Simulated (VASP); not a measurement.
OSZICAR of a VASP run on TlCl (CsCl type):

OSZICAR:
```
       N       E                     dE             d eps       ncg     rms          rms(c)
DAV:   1     0.960885603727E+02    0.96089E+02   -0.97614E+03  1176   0.119E+03
DAV:   2    -0.287151103536E+01   -0.98960E+02   -0.96059E+02  1404   0.248E+02
DAV:   3    -0.673737389710E+01   -0.38659E+01   -0.38589E+01  1300   0.449E+01
DAV:   4    -0.676392223447E+01   -0.26548E-01   -0.26547E-01  1342   0.447E+00
DAV:   5    -0.676428020264E+01   -0.35797E-03   -0.35797E-03  1378   0.498E-01    0.364E+00
DAV:   6    -0.648964086955E+01    0.27464E+00   -0.56751E-01  1294   0.479E+00    0.225E+00
DAV:   7    -0.647003887941E+01    0.19602E-01   -0.98673E-02  1204   0.181E+00    0.126E+00
DAV:   8    -0.646802239747E+01    0.20165E-02   -0.14108E-02  1228   0.980E-01    0.192E-01
DAV:   9    -0.646782669568E+01    0.19570E-03   -0.11082E-03  1310   0.219E-01    0.756E-02
DAV:  10    -0.646790695401E+01   -0.80258E-04   -0.18625E-04  1162   0.893E-02    0.226E-02
DAV:  11    -0.646790403853E+01    0.29155E-05   -0.93720E-06  1300   0.241E-02    0.109E-02
DAV:  12    -0.646790398199E+01    0.56541E-07   -0.18760E-06  1180   0.108E-02    0.272E-03
DAV:  13    -0.646790401165E+01   -0.29655E-07   -0.25280E-07  1014   0.297E-03
   1 F= -.64679040E+01 E0= -.64679040E+01  d E =-.133912E-16
```

Which electronic solver shows in the log?

It is blocked Davidson (ALGO = Normal, or the opening steps of other solvers). The INCAR had ALGO = Normal.

Can the final energy be trusted as converged?

The calculation finished and met its thresholds. It stopped with EDIFF = 1E-7, NELM = 100 (PBEsol GGA, plane waves, VASP's PBE PAW potentials (set 64)).

The compound is TlCl in the CsCl type structure. This cell was strained or had an atom moved on purpose.
